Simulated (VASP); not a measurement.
These are PBEsol GGA, VASP's PBE PAW potentials (set 64) (plane waves; VASP 6.6.1) values and carry that method's errors.

Gaps are without spin-orbit coupling.

| Item | Result |
|---|---|
| volume per atom | 26.56 Å³/atom |
| band gap (over mesh and band path) | 1.28 eV |
| smallest direct gap (over mesh and band path) | 1.59 eV |

Q: Which relaxed crystal gives these values?
(A) TiO2, I4_1/amd (141)
(B) AlGaAs2, R3m (160)
(C) AlGaSb2, R3m (160)
(D) GeSe2, I-42d (122)

A: D, GeSe2, I-42d (122)
